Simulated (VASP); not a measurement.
Calculation: PBE GGA, VASP's PBE PAW potentials (set 64) (plane waves; VASP).

Input for VASP

File POSCAR:
```
Li2O
1
    0.0000000000     2.3118198071     2.3118198071
    2.3118198071     0.0000000000     2.3118198071
    2.3118198071     2.3118198071     0.0000000000
Li O
2 1
Direct
  0.2283720168   0.2716279832   0.2716279832
  0.7500000000   0.7500000000   0.7500000000
  0.0000000000   0.0000000000   1.0000000000
```

File KPOINTS:
```
kpoints
0
G
 10 10 10
```

### INCAR
```
SYSTEM = Li2O
PREC = Accurate; ENCUT = 600; LREAL = .FALSE.
LASPH = .TRUE.
EDIFF = 1E-7; NELM = 100; ALGO = Normal
ISMEAR = 0; SIGMA = 0.05
GGA = PE
ISIF = 2
LWAVE = .FALSE.; LCHARG = .FALSE.
```

POTCAR, in this order: Li_sv O (PBE.64 set). Program: vasp_std.

Problem. What does the run give for the energy per atom (σ→0), largest force, band gap (on the k-mesh)?

Solution. 
```yaml
energy per atom (σ→0): -4775 meV/atom
band gap (on the k-mesh): 4.88 eV
largest_force: 0.483 eV/Å
```

### OSZICAR
```
...
DAV:   8    -0.143266371517E+02    0.78587E-03   -0.60383E-02  4012   0.312E+00    0.361E-01
DAV:   9    -0.143255062112E+02    0.11309E-02   -0.74435E-03  4714   0.807E-01    0.111E-01
DAV:  10    -0.143260092625E+02   -0.50305E-03   -0.98514E-04  3730   0.262E-01    0.529E-02
DAV:  11    -0.143259891442E+02    0.20118E-04   -0.51410E-05  4584   0.932E-02    0.926E-03
DAV:  12    -0.143259909078E+02   -0.17636E-05   -0.50840E-06  4172   0.232E-02    0.115E-03
DAV:  13    -0.143259910834E+02   -0.17559E-06   -0.51734E-07  4508   0.791E-03    0.102E-03
DAV:  14    -0.143259910753E+02    0.80460E-08   -0.35058E-08  3806   0.221E-03
   1 F= -.14325991E+02 E0= -.14325991E+02  d E =-.609573E-12
```

The compound is Li2O in the antifluorite structure. This cell was strained or had an atom moved on purpose.
